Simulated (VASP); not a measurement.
A periodic (001) film of Ge (diamond) under uniaxial in-plane strain along a face diagonal of the cubic cell, the other in-plane axis held at its unstrained length, normal axis and ions relaxed with LDA. Gaps from mBJ in VASP (PAW), over mesh and path in the film cell's folded zone.

```csv
strain (%),gap (eV)
-1,0.680
+1,0.663
```

Task: Take the line through the two rows and predict the gap at +2 %.

Result: The slope is -0.009 eV per cent, which gives 0.671 + (-0.009)(+2) = 0.65 eV. The run gave 0.53 eV, -0.12 eV from the line, so the dependence isn't linear over this range; another valley or band may have taken over.

Runs of the series that failed, ran out of time, didn't relax or are held back are left out.

The compound is Ge in the diamond structure.
